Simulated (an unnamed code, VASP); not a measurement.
One calculation of BaSiAsH, two programs

```
CELL_PARAMETERS angstrom
4.39311 0.00000 0.00000
-2.19656 3.80455 0.00000
0.00000 0.00000 5.10522
ATOMIC_POSITIONS crystal
Ba 0.00000 0.00000 0.00000
Si 0.66670 0.33330 0.55090
H 0.66670 0.33330 0.87370
As 0.33330 0.66670 0.44240
```

The cell was built by a generator and needn't be a form met in nature.

Alike in both runs: task density of states; functional r2SCAN; k mesh 7 × 7 × 5; no spin polarisation.

```csv
,VASP,unnamed code
version,VASP 6.6.1,unnamed code
potentials or method,"VASP PAW PBE potentials, release 64 (Ba_sv, Si, H, As)",PAW plane waves
plane-wave cutoff (eV),520,500
occupations,tetrahedron,"gaussian, width 0.0121 eV"
valence electrons in the cell,20,30
```

VASP gave:

| Property | Result |
| --- | --- |
| pressure (GPa) | 1.4 |
| largest component of the traceless stress (GPa) | 6.41 |
| rms of the force components (eV/Å) | 0.718 |

Estimate the unnamed code's values.

pressure (GPa): 0.9; largest component of the traceless stress (GPa): 6.48; rms of the force components (eV/Å): 0.693.

Atom by atom the forces differ by 0.041 eV/Å (rms over components). The two sets of potentials don't hold the same shells in valence. The unnamed code warned: «structure_snapped_to_symmetry».

Caveats: the PAW data sets were made with another functional, which shifts forces and pressure a little (VASP); tetrahedron occupations give inexact forces and stress in metals. The runs have no spin-orbit coupling, so splittings on Ba are missing.
